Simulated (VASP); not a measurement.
Level of theory: r2SCAN meta-GGA, VASP's PBE PAW potentials (set 64) (plane waves; VASP).

A VASP calculation is set up with these files.

File POSCAR:
```
SnS2
1
    1.8298625380    -3.1694151650     0.0000000000
    1.8298625380     3.1694151650    -0.0000000000
    0.0000000000    -0.0000000000     5.9077691454
Sn S
1 2
Direct
  1.0000000000   0.0000000000   0.0000000000
  0.3333330000   0.6666670000   0.2487029591
  0.6666670000   0.3333330000   0.7512970409
```

**KPOINTS**
```
K-points
0
Gamma
 6 6 4
```

### INCAR
```
SYSTEM = SnS2
PREC = Accurate
ENCUT = 400
EDIFF = 1E-6
NELM = 100
ALGO = Normal
LREAL = .FALSE.
LASPH = .TRUE.
ISMEAR = 0
SIGMA = 0.05
METAGGA = R2SCAN
LMIXTAU = .TRUE.
LMAXMIX = 4
LWAVE = .FALSE.
LCHARG = .FALSE.
IBRION = 2
ISIF = 3
NSW = 60
EDIFFG = -0.02
```

POTCAR, in this order: Sn_d S (PBE.64 set). Program: vasp_std.

Output of the run:

File OUTCAR:
```
 ion  position               nearest neighbor table
   1  0.000  0.000  0.000-   2 2.57   3 2.57   3 2.57   2 2.57   3 2.57   2 2.57
   2  0.333  0.667  0.249-   1 2.57   1 2.57   1 2.57
   3  0.667  0.333  0.751-   1 2.57   1 2.57   1 2.57
  LATTYP: Found a hexagonal cell.
 ALAT       =     3.6597253170
 C/A-ratio  =     1.6142657259
 Subroutine PRICEL returns:
 Original cell was already a primitive cell.
 Subroutine GETGRP returns: Found 12 space group operations
The static configuration has the point symmetry D_3d.
The dynamic configuration has the point symmetry D_3d.
 Subroutine INISYM returns: Found 12 space group operations
 Subroutine IBZKPT returns following result:
 Found     24 irreducible k-points:

 Following reciprocal coordinates:
            Coordinates               Weight
  0.000000  0.000000  0.000000      1.000000
  0.166667  0.000000  0.000000      6.000000
  0.333333 -0.000000  0.000000      6.000000
  0.500000  0.000000  0.000000      3.000000
  0.166667  0.166667  0.000000      6.000000
  0.333333  0.166667  0.000000     12.000000
  0.333333  0.333333  0.000000      2.000000
  0.000000  0.000000  0.250000      2.000000
  0.166667  0.000000  0.250000      6.000000
  0.000000  0.166667  0.250000      6.000000
  0.333333 -0.000000  0.250000      6.000000
 -0.000000  0.333333  0.250000      6.000000
  0.500000  0.000000  0.250000      6.000000
  0.166667  0.166667  0.250000     12.000000
  0.333333  0.166667  0.250000     12.000000
 -0.166667  0.500000  0.250000     12.000000
  0.333333  0.333333  0.250000      4.000000
  0.000000  0.000000  0.500000      1.000000
  0.166667  0.000000  0.500000      6.000000
  0.333333 -0.000000  0.500000      6.000000
  0.500000  0.000000  0.500000      3.000000
  0.166667  0.166667  0.500000      6.000000
  0.333333  0.166667  0.500000     12.000000
  0.333333  0.333333  0.500000      2.000000
   k-points           NKPTS =     24   k-points in BZ     NKDIM =     24   number of bands    NBANDS=     17
   number of dos      NEDOS =    301   number of ions     NIONS =      3
   total plane-waves  NPLWV =  23040
   dimension x,y,z NGX =    24 NGY =   24 NGZ =   40
   dimension x,y,z NGXF=    48 NGYF=   48 NGZF=   80
   ions per type =               1   2
   PREC   = accura    normal or accurate (medium, high low for compatibility)
   ISTART =      0    job   : 0-new  1-cont  2-samecut
   ICHARG =      2    charge: 1-file 2-atom 10-const
   ISPIN  =      1    spin polarized calculation?
   LNONCOLLINEAR =      F non collinear calculations
   LSORBIT =      F    spin-orbit coupling
   INIWAV =      1    electr: 0-lowe 1-rand  2-diag
   ENCUT  =  400.0 eV  29.40 Ry    5.42 a.u.   5.97  5.97  9.63*2*pi/ulx,y,z
   NELM   =    100;   NELMIN=  2; NELMDL= -5     # of ELM steps
   EDIFF  = 0.1E-05   stopping-criterion for ELM
   LREAL  =      F    real-space projection
   NLSPLINE    = F    spline interpolate recip. space projectors
   LMAXMIX     =    4 max onsite mixed and CHGCAR
   VOSKOWN=      0    Vosko Wilk Nusair interpolation
   EDIFFG = -.2E-01   stopping-criterion for IOM
   NSW    =     60    number of steps for IOM
   NBLOCK =      1;   KBLOCK =     60    inner block; outer block
   IBRION =      2    ionic relax: 0-MD 1-quasi-New 2-CG
   NFREE  =      1    steps in history (QN), initial steepest desc. (CG)
   ISIF   =      3    stress and relaxation
   ISYM   =      2    0-nonsym 1-usesym 2-fastsym
   TEIN   =    0.0    initial temperature
   TEBEG  =    0.0;   TEEND  =   0.0 temperature during run
   SMASS  =  -3.00    Nose mass-parameter (am)
   PSTRESS=    0.0 pullay stress
   NELECT =      26.0000    total number of electrons
   EFERMI =   0.00;   METHOD = LEGACY
...
```

OSZICAR:
```
...
DAV:   2    -0.422159133836E+02    0.66963E-04   -0.21906E-02  1016   0.139E+00    0.173E-01
DAV:   3    -0.422157833766E+02    0.13001E-03   -0.12711E-03  1017   0.506E-01    0.108E-01
DAV:   4    -0.422156656512E+02    0.11773E-03   -0.59307E-04  1226   0.310E-01    0.405E-02
DAV:   5    -0.422156265582E+02    0.39093E-04   -0.62386E-05   878   0.825E-02    0.219E-02
DAV:   6    -0.422156533818E+02   -0.26824E-04   -0.42680E-05   854   0.669E-02    0.131E-02
DAV:   7    -0.422156293564E+02    0.24025E-04   -0.21989E-05   851   0.454E-02    0.533E-03
DAV:   8    -0.422156426083E+02   -0.13252E-04   -0.16430E-06   724   0.132E-02    0.362E-03
DAV:   9    -0.422156329699E+02    0.96384E-05   -0.14202E-06   723   0.101E-02    0.909E-04
DAV:  10    -0.422156433148E+02   -0.10345E-04   -0.93040E-07   607   0.909E-03    0.424E-04
DAV:  11    -0.422156425390E+02    0.77583E-06   -0.53404E-08   423   0.253E-03
   4 F= -.42215643E+02 E0= -.42215643E+02  d E =-.313242E-02
       N       E                     dE             d eps       ncg     rms          rms(c)
DAV:   1    -0.422170545234E+02   -0.14112E-02   -0.45070E-01   821   0.584E+00    0.407E-01
DAV:   2    -0.422169815934E+02    0.72930E-04   -0.23341E-02  1006   0.144E+00    0.179E-01
DAV:   3    -0.422168649087E+02    0.11668E-03   -0.13818E-03  1024   0.524E-01    0.111E-01
DAV:   4    -0.422167340576E+02    0.13085E-03   -0.64417E-04  1194   0.325E-01    0.424E-02
DAV:   5    -0.422166929192E+02    0.41138E-04   -0.71257E-05   876   0.874E-02    0.222E-02
DAV:   6    -0.422167212061E+02   -0.28287E-04   -0.48519E-05   845   0.711E-02    0.137E-02
DAV:   7    -0.422166999718E+02    0.21234E-04   -0.22793E-05   825   0.459E-02    0.544E-03
DAV:   8    -0.422167133407E+02   -0.13369E-04   -0.20064E-06   806   0.145E-02    0.364E-03
DAV:   9    -0.422167026884E+02    0.10652E-04   -0.17789E-06   683   0.115E-02    0.118E-03
DAV:  10    -0.422167132290E+02   -0.10541E-04   -0.11114E-06   623   0.994E-03    0.434E-04
DAV:  11    -0.422167122087E+02    0.10203E-05   -0.63066E-08   420   0.267E-03    0.413E-04
DAV:  12    -0.422167124475E+02   -0.23883E-06   -0.13895E-08   420   0.123E-03
   5 F= -.42216712E+02 E0= -.42216712E+02  d E =-.420233E-02
       N       E                     dE             d eps       ncg     rms          rms(c)
DAV:   1    -0.422306538540E+02   -0.13942E-01   -0.79901E-01   870   0.899E+00    0.740E-01
DAV:   2    -0.422236463821E+02    0.70075E-02   -0.49757E-02  1017   0.273E+00    0.388E-01
DAV:   3    -0.422202679936E+02    0.33784E-02   -0.64059E-03  1018   0.115E+00    0.211E-01
DAV:   4    -0.422196498579E+02    0.61814E-03   -0.22040E-03  1141   0.570E-01    0.775E-02
DAV:   5    -0.422197766703E+02   -0.12681E-03   -0.45877E-04   843   0.219E-01    0.436E-02
DAV:   6    -0.422196674974E+02    0.10917E-03   -0.18341E-04   821   0.147E-01    0.184E-02
DAV:   7    -0.422197713424E+02   -0.10385E-03   -0.84350E-05   827   0.917E-02    0.638E-03
DAV:   8    -0.422197521378E+02    0.19205E-04   -0.64592E-06   854   0.281E-02    0.399E-03
DAV:   9    -0.422197663465E+02   -0.14209E-04   -0.16214E-06   744   0.140E-02    0.188E-03
DAV:  10    -0.422197567996E+02    0.95469E-05   -0.11396E-06   635   0.114E-02    0.642E-04
DAV:  11    -0.422197612287E+02   -0.44291E-05   -0.26898E-07   423   0.458E-03    0.256E-04
DAV:  12    -0.422197602453E+02    0.98336E-06   -0.31356E-08   418   0.147E-03
   6 F= -.42219760E+02 E0= -.42219760E+02  d E =-.304780E-02
       N       E                     dE             d eps       ncg     rms          rms(c)
DAV:   1    -0.422918615543E+02   -0.72100E-01   -0.51940E+00   878   0.232E+01    0.193E+00
DAV:   2    -0.422495544538E+02    0.42307E-01   -0.32400E-01  1001   0.674E+00    0.997E-01
DAV:   3    -0.422282717244E+02    0.21283E-01   -0.36363E-02  1019   0.258E+00    0.568E-01
DAV:   4    -0.422236505923E+02    0.46211E-02   -0.15762E-02  1139   0.154E+00    0.168E-01
DAV:   5    -0.422239901115E+02   -0.33952E-03   -0.34870E-03   835   0.599E-01    0.831E-02
DAV:   6    -0.422239078047E+02    0.82307E-04   -0.13294E-03   822   0.378E-01    0.447E-02
DAV:   7    -0.422243070868E+02   -0.39928E-03   -0.38041E-04   846   0.198E-01    0.123E-02
DAV:   8    -0.422242681158E+02    0.38971E-04   -0.28965E-05   904   0.618E-02    0.108E-02
DAV:   9    -0.422243068465E+02   -0.38731E-04   -0.11012E-05   851   0.349E-02    0.609E-03
DAV:  10    -0.422242802643E+02    0.26582E-04   -0.85654E-06   826   0.301E-02    0.140E-03
DAV:  11    -0.422242945022E+02   -0.14238E-04   -0.21041E-06   740   0.135E-02    0.670E-04
DAV:  12    -0.422242913724E+02    0.31299E-05   -0.18244E-07   466   0.401E-03    0.527E-04
DAV:  13    -0.422242926680E+02   -0.12956E-05   -0.33437E-08   420   0.166E-03    0.187E-04
DAV:  14    -0.422242920680E+02    0.60000E-06   -0.93781E-09   418   0.954E-04
   7 F= -.42224292E+02 E0= -.42224292E+02  d E =-.757962E-02
       N       E                     dE             d eps       ncg     rms          rms(c)
DAV:   1    -0.424636643151E+02   -0.23937E+00   -0.20172E+01   878   0.463E+01    0.405E+00
DAV:   2    -0.423215214175E+02    0.14214E+00   -0.12863E+00  1016   0.132E+01    0.200E+00
DAV:   3    -0.422451638890E+02    0.76358E-01   -0.11478E-01  1019   0.430E+00    0.124E+00
DAV:   4    -0.422186308082E+02    0.26533E-01   -0.74784E-02  1110   0.324E+00    0.289E-01
DAV:   5    -0.422189866801E+02   -0.35587E-03   -0.14704E-02   848   0.124E+00    0.141E-01
DAV:   6    -0.422201286591E+02   -0.11420E-02   -0.52089E-03   840   0.738E-01    0.901E-02
DAV:   7    -0.422220369071E+02   -0.19082E-02   -0.15294E-03   825   0.401E-01    0.241E-02
DAV:   8    -0.422218858968E+02    0.15101E-03   -0.19302E-04   898   0.150E-01    0.209E-02
DAV:   9    -0.422220259470E+02   -0.14005E-03   -0.77529E-05   833   0.922E-02    0.120E-02
DAV:  10    -0.422219390662E+02    0.86881E-04   -0.67537E-05   824   0.764E-02    0.323E-03
DAV:  11    -0.422219751719E+02   -0.36106E-04   -0.11425E-05   892   0.308E-02    0.141E-03
DAV:  12    -0.422219644684E+02    0.10703E-04   -0.19530E-06   784   0.122E-02    0.158E-03
DAV:  13    -0.422219674546E+02   -0.29861E-05   -0.19878E-07   548   0.372E-03    0.984E-04
DAV:  14    -0.422219654800E+02    0.19745E-05   -0.89400E-08   434   0.257E-03    0.374E-04
DAV:  15    -0.422219666362E+02   -0.11562E-05   -0.29503E-08   414   0.150E-03    0.160E-04
DAV:  16    -0.422219666306E+02    0.55402E-08   -0.54201E-09   411   0.762E-04
   8 F= -.42221967E+02 E0= -.42221967E+02  d E =-.525418E-02
       N       E                     dE             d eps       ncg     rms          rms(c)
DAV:   1    -0.423555394826E+02   -0.13357E+00   -0.83841E+00   885   0.271E+01    0.239E+00
DAV:   2    -0.422531213195E+02    0.10242E+00   -0.51413E-01   966   0.825E+00    0.117E+00
DAV:   3    -0.422283046474E+02    0.24817E-01   -0.78979E-02  1024   0.379E+00    0.632E-01
DAV:   4    -0.422213148926E+02    0.69898E-02   -0.22163E-02  1062   0.166E+00    0.348E-01
DAV:   5    -0.422249901582E+02   -0.36753E-02   -0.35023E-03   838   0.652E-01    0.262E-01
DAV:   6    -0.422226421266E+02    0.23480E-02   -0.15864E-03   838   0.497E-01    0.974E-02
DAV:   7    -0.422247567854E+02   -0.21147E-02   -0.29329E-03   833   0.550E-01    0.428E-02
DAV:   8    -0.422250314867E+02   -0.27470E-03   -0.16851E-04   858   0.139E-01    0.291E-02
DAV:   9    -0.422249684156E+02    0.63071E-04   -0.36335E-05   917   0.588E-02    0.677E-03
DAV:  10    -0.422250401183E+02   -0.71703E-04   -0.61231E-05   828   0.675E-02    0.137E-02
DAV:  11    -0.422250257274E+02    0.14391E-04   -0.12788E-05   834   0.289E-02    0.678E-03
DAV:  12    -0.422250319972E+02   -0.62698E-05   -0.15229E-06   723   0.106E-02    0.511E-03
DAV:  13    -0.422250270972E+02    0.49000E-05   -0.12074E-06   685   0.896E-03    0.666E-04
DAV:  14    -0.422250284324E+02   -0.13352E-05   -0.15661E-07   433   0.319E-03    0.202E-03
DAV:  15    -0.422250286368E+02   -0.20443E-06   -0.40202E-08   413   0.198E-03
   9 F= -.42225029E+02 E0= -.42225029E+02  d E =-.831619E-02
```

File OUTCAR:
```
------------------------ aborting loop because EDIFF is reached ----------------------------------------
  FORCE on cell =-STRESS in cart. coord.  units (eV):
  Direction    XX          YY          ZZ          XY          YZ          ZX
  --------------------------------------------------------------------------------------
  Total        0.0501345      0.0501345      0.0084009     -0.0000000     -0.0000000     -0.0000000
  in kB        1.1062291      1.1062293      0.1853670     -0.0000000     -0.0000000     -0.0000000
  external PRESSURE =       0.7992752 kB  Pullay stress =       0.0000000 kB
  volume of cell :       72.61
      direct lattice vectors                 reciprocal lattice vectors
     1.835946051 -3.179952122 -0.000000000     0.272339157 -0.157235072 -0.000000000
     1.835946051  3.179952122  0.000000000     0.272339157  0.157235072  0.000000000
    -0.000000000 -0.000000000  6.218582675    -0.000000000 -0.000000000  0.160808347
 POSITION                                       TOTAL-FORCE (eV/Angst)
 -----------------------------------------------------------------------------------
     -0.00000     -0.00000      0.00000        -0.000000     -0.000000      0.000000
      1.83595      1.05999      1.46141         0.000000      0.000000      0.002467
      1.83595     -1.05999      4.75718        -0.000000     -0.000000     -0.002467
 -----------------------------------------------------------------------------------
    total drift:                               -0.000000      0.000000      0.000000
  FREE ENERGIE OF THE ION-ELECTRON SYSTEM (eV)
  ---------------------------------------------------
  free  energy   TOTEN  =       -42.2250286368 eV

  energy  without entropy=      -42.2250286368  energy(sigma->0) =      -42.22502864

 reached required accuracy - stopping structural energy minimisation
```
(Selected blocks of OUTCAR.)

CONTCAR:
```
SnS2
   1.00000000000000
     1.8359460514243882   -3.1799521219099889   -0.0000000000000000
     1.8359460514243886    3.1799521219099889    0.0000000000000001
    -0.0000000000000000   -0.0000000000000001    6.2185826746190909
  Sn              S
     1     2
Direct
     0.0000000000000000    0.0000000000000000    0.0000000000000000
     0.3333330000000032    0.6666669999999968    0.2350064284251839
     0.6666669999999968    0.3333330000000032    0.7649935715748161
```

OUTCAR:
```
 val. band max:        3.5085784138   @ k =   0.1667   0.0000   0.0000

 cond. band min:       5.4440388142   @ k =   0.5000   0.0000   0.5000


 Fermi energy:         3.7611999574

 k-point     1 :       0.0000    0.0000    0.0000
  band No.  band energies     occupation
      1     -17.9009      2.00000
      2     -17.9008      2.00000
      3     -17.8364      2.00000
      4     -17.8145      2.00000
      5     -17.8144      2.00000
      6     -10.5431      2.00000
      7      -8.5801      2.00000
      8      -1.7172      2.00000
      9       2.9789      2.00000
     10       2.9790      2.00000
     11       3.3248      2.00000
     12       3.3248      2.00000
     13       3.4380      2.00000
     14       6.0587      0.00000
     15       7.8318      0.00000
     16       9.4751      0.00000
     17       9.4751      0.00000

 k-point     2 :       0.1667    0.0000    0.0000
  band No.  band energies     occupation
      1     -17.9213      2.00000
      2     -17.8885      2.00000
      3     -17.8279      2.00000
      4     -17.8189      2.00000
      5     -17.8104      2.00000
      6     -10.2331      2.00000
      7      -8.3670      2.00000
      8      -1.7244      2.00000
      9       1.2020      2.00000
     10       2.2513      2.00000
     11       2.3337      2.00000
     12       3.4328      2.00000
     13       3.5086      2.00000
     14       6.8641      0.00000
     15       8.6306      0.00000
     16       9.6896      0.00000
     17      10.0406      0.00000

 k-point     3 :       0.3333   -0.0000    0.0000
  band No.  band energies     occupation
      1     -17.9665      2.00000
      2     -17.8740      2.00000
      3     -17.8407      2.00000
      4     -17.7940      2.00000
      5     -17.7922      2.00000
      6      -9.3944      2.00000
      7      -7.9792      2.00000
      8      -2.4916      2.00000
      9      -0.2724      2.00000
     10       1.1469      2.00000
     11       1.4244      2.00000
...
```

Energy and stress use the plane-wave basis of the starting cell. Unless said otherwise, spin-orbit coupling is left out, though it shifts the bands of the heavy elements here.

The compound is SnS2 in the 1T layered structure. This run relaxes it. Symmetry was kept, so distortions that lower it aren't found. The start is the result of an earlier pass.
